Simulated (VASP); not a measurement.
The input files of a VASP run:

INCAR:
```
SYSTEM = ZrS2
PREC = Accurate
ENCUT = 400
EDIFF = 1E-6
NELM = 100
ALGO = Normal
LREAL = .FALSE.
LASPH = .TRUE.
ISMEAR = 0
SIGMA = 0.05
GGA = PE
LMAXMIX = 4
LWAVE = .FALSE.
LCHARG = .FALSE.
ISIF = 2
NBANDS = 11
```

POSCAR:
```
ZrS2
1
    1.8300000000    -3.1696530000     0.0000000000
    1.8300000000     3.1696530000     0.0000000000
    0.0000000000     0.0000000000     5.8200000000
Zr S
1 2
Direct
  0.0000000000   0.0000000000   0.0000000000
  0.3333330000   0.6666670000   0.2500000000
  0.6666670000   0.3333330000   0.7500000000
```

### KPOINTS
```
Automatic mesh
0
Gamma
6 6 4
0 0 0
```

POTCAR, in this order: Zr_sv S (PBE.64 set). Program: vasp_std.

The run wrote:

File standard output:
```
 POSCAR found type information on POSCAR ZrS
 POSCAR found :  2 types and       3 ions
 Reading from existing POTCAR
 Reading from existing POTCAR
 LDA part: xc-table for (Slater+PW92), standard interpolation

 -----------------------------------------------------------------------------
|                                                                             |
|     EEEEEEE  RRRRRR   RRRRRR   OOOOOOO  RRRRRR      ###     ###     ###     |
|     E        R     R  R     R  O     O  R     R     ###     ###     ###     |
|     E        R     R  R     R  O     O  R     R     ###     ###     ###     |
|     EEEEE    RRRRRR   RRRRRR   O     O  RRRRRR       #       #       #      |
|     E        R   R    R   R    O     O  R   R                               |
|     E        R    R   R    R   O     O  R    R      ###     ###     ###     |
|     EEEEEEE  R     R  R     R  OOOOOOO  R     R     ###     ###     ###     |
|                                                                             |
|     The number of bands is not sufficient to hold all electrons. I am       |
|     sorry, but this calculation does not make sense. If you want to         |
|     calculate only selected states, you need to set either EFERMI or        |
|     EREF. EREF specifies around which energy states are supposed to be      |
|     calculated.                                                             |
|     I found NBANDS = 11, NELECT = 24.                                       |
|                                                                             |
|       ---->  I REFUSE TO CONTINUE WITH THIS SICK JOB ... BYE!!! <----       |
|                                                                             |
 -----------------------------------------------------------------------------
```

Problem. Read input and log: which fault does this run have?
A) NBANDS is too small to hold all electrons
B) ISPIN is misspelt, so the run is not spin-polarised
C) LDAUL, LDAUU and LDAUJ hold more entries than there are species
D) LEPSILON was set with a meta-GGA

Solution. A, NBANDS is too small to hold all electrons. VASP stops with an error: The number of bands is not sufficient to hold all electrons. I am sorry, but this calculation does not make sense. If you want to calculate only selected states, you need to set either EFERMI or EREF. EREF specifies around which energy states are supposed to be calculated. I found NBANDS = 11, NELECT = 24. ----> I REFUSE TO CONTINUE WITH THIS SICK JOB ... BYE!!! <----

To mend it, remove NBANDS.

The mended run (PBE GGA, plane waves, VASP's PBE PAW potentials (set 64)) converges, and its OSZICAR ends with
```
   1 F= -.21387084E+02 E0= -.21387084E+02  d E =-.158644E-10
```

The compound is ZrS2 in the 1T layered structure. The cell was not relaxed at this level.
